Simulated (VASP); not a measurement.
Calculation: LDA (Ceperley-Alder, Perdew-Zunger) with spin-orbit coupling, VASP's LDA PAW potentials (set 64) (plane waves; VASP).

A VASP calculation is set up with these files.

INCAR:
```
! general
SYSTEM         =  YNi2
PREC           =  Accurate
ENCUT          =  300   ! plane-wave cut-off (eV)
LREAL          =  .False.   ! projection in real space or not
LASPH          =  .True.   ! aspherical one-centre terms

! electronic loop
EDIFF          =  1E-6   ! SCF stop (eV)
NELM           =  100   ! most electronic steps
ALGO           =  Normal
LMAXMIX        =  4

! smearing
ISMEAR         =  -1
SIGMA          =  0.136   ! width (eV)

! functional
GGA_COMPAT     =  .False.

! spin
MAGMOM         =  18*0.0
LSORBIT        =  .True.
LNONCOLLINEAR  =  .True.

! ions
ISIF           =  2   ! forces and stress, cell fixed

! output
LWAVE          =  .False.
LCHARG         =  .False.
LORBIT         =  11
```

### POSCAR
```
YNi2
7.1471360
  0.0000000000   0.5000000000   0.5000000000
  0.5000000000   0.0000000000   0.5000000000
  0.5000000000   0.5000000000   0.0000000000
Y Ni
2 4
Cartesian
  0.5000000000   0.5000000000   0.5000000000
  0.7500000000   0.7500000000   0.7500000000
  0.3750000000   0.3750000000   0.1250000000
  0.3750000000   0.1250000000   0.3750000000
  0.1250000000   0.1250000000   0.1250000000
  0.1250000000   0.3750000000   0.3750000000
```

File KPOINTS:
```
Automatic mesh
0
Gamma
7 7 7
0 0 0
```

POTCAR, in this order: Y_sv Ni (LDA.64 set). Program: vasp_ncl.

Output of the run:

### OUTCAR
```
 ion  position               nearest neighbor table
   1  0.500  0.500  0.500-   5 2.96   5 2.96   5 2.96   3 2.96   4 2.96   6 2.96   4 2.96   3 2.96
                             6 2.96   3 2.96   4 2.96   6 2.96   2 3.09   2 3.09   2 3.09   2 3.09
   2  0.750  0.750  0.750-   3 2.96   4 2.96   6 2.96   5 2.96   5 2.96   5 2.96   3 2.96   4 2.96
                             6 2.96   3 2.96   4 2.96   6 2.96   1 3.09   1 3.09   1 3.09   1 3.09
   3  0.125  0.125  0.625-   5 2.53   4 2.53   5 2.53   6 2.53   4 2.53   6 2.53   1 2.96   2 2.96
                             1 2.96   2 2.96   1 2.96   2 2.96
   4  0.125  0.625  0.125-   5 2.53   3 2.53   3 2.53   5 2.53   6 2.53   6 2.53   1 2.96   2 2.96
                             1 2.96   2 2.96   1 2.96   2 2.96
   5  0.125  0.125  0.125-   3 2.53   4 2.53   6 2.53   3 2.53   4 2.53   6 2.53   1 2.96   2 2.96
                             1 2.96   2 2.96   1 2.96   2 2.96
   6  0.625  0.125  0.125-   5 2.53   3 2.53   4 2.53   3 2.53   4 2.53   5 2.53   1 2.96   2 2.96
                             2 2.96   1 2.96   2 2.96   1 2.96
  LATTYP: Found a face centered cubic cell.
 ALAT       =     7.1471360000
 Subroutine PRICEL returns:
 Original cell was already a primitive cell.
 Subroutine GETGRP returns: Found 48 space group operations
The static configuration has the point symmetry T_d .
 The point group associated with its full space group is O_h .
The dynamic configuration has the point symmetry T_d .
The overall configuration has the point symmetry T_d .
 Subroutine INISYM returns: Found 48 space group operations
 Subroutine IBZKPT returns following result:
 Found     20 irreducible k-points:

 Following reciprocal coordinates:
            Coordinates               Weight
  0.000000  0.000000  0.000000      1.000000
  0.142857  0.000000  0.000000      8.000000
  0.285714  0.000000  0.000000      8.000000
  0.428571  0.000000  0.000000      8.000000
  0.142857  0.142857  0.000000      6.000000
  0.285714  0.142857  0.000000     24.000000
  0.428571  0.142857  0.000000     24.000000
 -0.428571  0.142857  0.000000     24.000000
 -0.285714  0.142857  0.000000     24.000000
 -0.142857  0.142857  0.000000     12.000000
  0.285714  0.285714  0.000000      6.000000
  0.428571  0.285714  0.000000     24.000000
...
```

**OSZICAR**
```
       N       E                     dE             d eps       ncg     rms          rms(c)
DAV:   1     0.445551267955E+03    0.44555E+03   -0.19328E+04  2960   0.137E+03
DAV:   2     0.384876489111E+01   -0.44170E+03   -0.42966E+03  2960   0.414E+02
DAV:   3    -0.430792245339E+02   -0.46928E+02   -0.43378E+02  3618   0.138E+02
DAV:   4    -0.487976302800E+02   -0.57184E+01   -0.55941E+01  5082   0.359E+01
DAV:   5    -0.489793717153E+02   -0.18174E+00   -0.18128E+00  4650   0.668E+00    0.712E+01
DAV:   6    -0.633662061931E+02   -0.14387E+02   -0.15697E+02  3944   0.137E+02    0.386E+01
DAV:   7    -0.434096082415E+02    0.19957E+02   -0.92806E+01  3664   0.921E+01    0.261E+01
DAV:   8    -0.432591309019E+02    0.15048E+00   -0.10752E+01  4288   0.181E+01    0.187E+01
DAV:   9    -0.432359668263E+02    0.23164E-01   -0.36535E-01  4242   0.352E+00    0.118E+01
DAV:  10    -0.431623032704E+02    0.73664E-01   -0.47137E-01  4146   0.636E+00    0.311E+00
DAV:  11    -0.431552616794E+02    0.70416E-02   -0.10715E-01  4104   0.271E+00    0.836E-01
DAV:  12    -0.431541450956E+02    0.11166E-02   -0.67148E-03  3832   0.665E-01    0.110E+00
DAV:  13    -0.431531774944E+02    0.96760E-03   -0.16989E-03  4180   0.249E-01    0.473E-01
DAV:  14    -0.431523995012E+02    0.77799E-03   -0.15947E-03  4456   0.304E-01    0.698E-02
DAV:  15    -0.431524120950E+02   -0.12594E-04   -0.40923E-04  4602   0.111E-01    0.243E-02
DAV:  16    -0.431524082259E+02    0.38691E-05   -0.22623E-05  3724   0.326E-02    0.995E-03
DAV:  17    -0.431524114242E+02   -0.31983E-05   -0.12711E-05  3770   0.320E-02    0.372E-02
DAV:  18    -0.431524069480E+02    0.44762E-05   -0.12415E-05  3852   0.332E-02    0.618E-03
DAV:  19    -0.431524070776E+02   -0.12964E-06   -0.21529E-06  2576   0.811E-03
   1 F= -.43152407E+02 E0= -.43031892E+02  d E =-.241029E+00  mag=     0.0000     0.0000    -0.0000
```

### OUTCAR
```
------------------------ aborting loop because EDIFF is reached ----------------------------------------
  FORCE on cell =-STRESS in cart. coord.  units (eV):
  Direction    XX          YY          ZZ          XY          YZ          ZX
  --------------------------------------------------------------------------------------
  Total       -4.8291643     -4.8291643     -4.8291643      0.0000000      0.0000000      0.0000000
  in kB      -84.7708259    -84.7708259    -84.7708259      0.0000000      0.0000000      0.0000000
  external PRESSURE =     -84.7708259 kB  Pullay stress =       0.0000000 kB
  volume of cell :       91.27
      direct lattice vectors                 reciprocal lattice vectors
     0.000000000  3.573568000  3.573568000    -0.139916185  0.139916185  0.139916185
     3.573568000  0.000000000  3.573568000     0.139916185 -0.139916185  0.139916185
     3.573568000  3.573568000  0.000000000     0.139916185  0.139916185 -0.139916185
 POSITION                                       TOTAL-FORCE (eV/Angst)
 -----------------------------------------------------------------------------------
      3.57357      3.57357      3.57357         0.000000      0.000000      0.000000
      5.36035      5.36035      5.36035        -0.000000     -0.000000     -0.000000
      2.68018      2.68018      0.89339         0.000000     -0.000000      0.000000
      2.68018      0.89339      2.68018         0.000000     -0.000000      0.000000
      0.89339      0.89339      0.89339         0.000000     -0.000000      0.000000
      0.89339      2.68018      2.68018         0.000000     -0.000000      0.000000
 -----------------------------------------------------------------------------------
    total drift:                                0.000000      0.000000      0.000000
  FREE ENERGIE OF THE ION-ELECTRON SYSTEM (eV)
  ---------------------------------------------------
  free  energy   TOTEN  =       -43.1524070776 eV

  energy  without entropy=      -42.9113776404  energy(sigma->0) =      -43.03189236

 total charge

# of ion       s       p       d       f       tot
--------------------------------------------------
    1        2.289   6.408   1.146   0.050   9.892
    2        2.289   6.408   1.146   0.050   9.892
    3        0.524   0.432   8.324   0.000   9.281
    4        0.524   0.432   8.324   0.000   9.281
    5        0.524   0.432   8.324   0.000   9.281
    6        0.524   0.432   8.324   0.000   9.281
--------------------------------------------------
tot          6.673  14.546  35.588   0.099  56.906

 magnetization (x)

# of ion       s       p       d       f       tot
--------------------------------------------------
    1        0.000  -0.000   0.000  -0.000   0.000
    2       -0.000  -0.000   0.000  -0.000  -0.000
    3        0.000  -0.000   0.000   0.000   0.000
    4       -0.000   0.000  -0.000   0.000  -0.000
    5       -0.000   0.000   0.000   0.000   0.000
    6        0.000   0.000  -0.000   0.000  -0.000
--------------------------------------------------
tot          0.000  -0.000   0.000  -0.000  -0.000

 magnetization (y)

# of ion       s       p       d       f       tot
--------------------------------------------------
    1        0.000   0.000  -0.000   0.000   0.000
    2       -0.000   0.000  -0.000  -0.000  -0.000
    3       -0.000   0.000  -0.000   0.000  -0.000
    4        0.000   0.000  -0.000   0.000  -0.000
    5        0.000   0.000  -0.000   0.000  -0.000
    6        0.000   0.000   0.000   0.000   0.000
--------------------------------------------------
tot         -0.000   0.000  -0.000  -0.000   0.000

 magnetization (z)

# of ion       s       p       d       f       tot
--------------------------------------------------
    1       -0.000  -0.000   0.000   0.000  -0.000
    2       -0.000  -0.000   0.000   0.000  -0.000
    3       -0.000  -0.000   0.000   0.000  -0.000
    4       -0.000   0.000   0.000   0.000   0.000
    5       -0.000  -0.000  -0.000   0.000  -0.000
    6        0.000   0.000  -0.000   0.000   0.000
--------------------------------------------------
tot         -0.000  -0.000   0.000   0.000  -0.000

 Ion:    1  E_soc:     -0.1060855

 Ion:    2  E_soc:     -0.1060855

 Ion:    3  E_soc:     -0.0174582

 Ion:    4  E_soc:     -0.0174582

 Ion:    5  E_soc:     -0.0174582

 Ion:    6  E_soc:     -0.0174582
```
(Selected blocks of OUTCAR.)

At this cut-off the stress carries a Pulay error, which pulls relaxed volumes low.

The structure comes from a computed database's YNi2 entry (Fd-3m); how it stands against other phases isn't given here. The cell was not relaxed at this level. The run is one of a series of settings (GGA_COMPAT = .FALSE., LNONCOLLINEAR = .TRUE., LSORBIT = .TRUE., MAGMOM = 0.0 0.0 0.0 0.0 0.0 0.0 0.0 0.0 0.0 0.0 0.0 0.0 0.0 0.0 0.0 0.0 0.0 0.0, program vasp_ncl against the base run), some of them coarse on purpose.
